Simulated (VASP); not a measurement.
Data:

```xyz
4
Lattice="2.0322 -3.5199 0.0000 2.0322 3.5199 0.0000 0.0000 0.0000 5.5534" Properties=species:S:1:pos:R:3 pbc="T T T"
Mn     0.0000     0.0000     2.7767
Mn     0.0000     0.0000     0.0000
Sb     2.0322     1.1733     1.3884
Sb     2.0322    -1.1733     4.1651
```
Starting moments (μB, in the order of the record's atoms Mn Mn Sb Sb): 2.9 2.9 -0.1 -0.1.

Level of theory: PBEsol GGA, VASP's PBE PAW potentials (set 64) (plane waves; VASP). Settings: 520 eV cut-off, 9×9×6 Γ-centred mesh, first-order Methfessel-Paxton smearing of 0.10 eV, potentials Mn_pv Sb.

Question: Give the stress tensor in GPa (positive for a compressed cell).

Answer: 
```
-2.96   0.00   0.00
 0.00  -2.96   0.00
 0.00   0.00  -2.91
```
The pressure is its mean diagonal, -2.94 GPa.

The compound is MnSb in the NiAs type structure. This cell is one point of a volume scan, at 1.06 of the reference volume.
